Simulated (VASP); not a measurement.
Consider the following.

```
Fe3Ga
1.0
    3.63577     0.00000     0.00000
    0.00000     3.63577     0.00000
    0.00000     0.00000     3.63577
Ga Fe
1 3
Direct
  0.00000   0.00000   0.00000
  0.00000   0.50000   0.50000
  0.50000   0.00000   0.50000
  0.50000   0.50000   0.00000
```

Calculation: r2SCAN meta-GGA, VASP's PBE PAW potentials (set 64) (plane waves; VASP 6.6.1). Run with 480 eV cut-off, 8×8×8 Γ-centred mesh, first-order Methfessel-Paxton smearing of 0.10 eV, potentials Ga_d Fe.

The run has a spin-polarised start.

Stress in GPa, positive for a compressed cell; the cube axes lie along x, y and z, and the ions stay on their sites.

| strain | σxx | σyy | σzz |
|---|---|---|---|
| none | 0.65 | 0.65 | 0.65 |
| εxx = +1.5 % | -2.32 | -1.59 | -1.59 |
| εyy = -1.5 %, εzz = -1.5 % | 5.91 | 6.75 | 6.75 |
| εxx = +1.0 % | -1.31 | -0.91 | -0.91 |

Problem. Fit C11 and C12 to these rows, and predict the stress for εxx = +4.0 %, εyy = +4.0 %, εzz = +4.0 %.

Solution. Least squares on Δσ_i = −C11 ε_i − C12 (ε_j + ε_k) over all components shown gives C11 = 220 GPa and C12 = 170 GPa, and so σxx, σyy, σzz = -21.76, -21.76, -21.76 GPa. The run gave -14.17, -14.17, -14.17 GPa; the difference holds the non-linear terms and numerical noise.

The structure comes from a computed database's GaFe3 entry (Pm-3m); how it stands against other phases isn't given here.
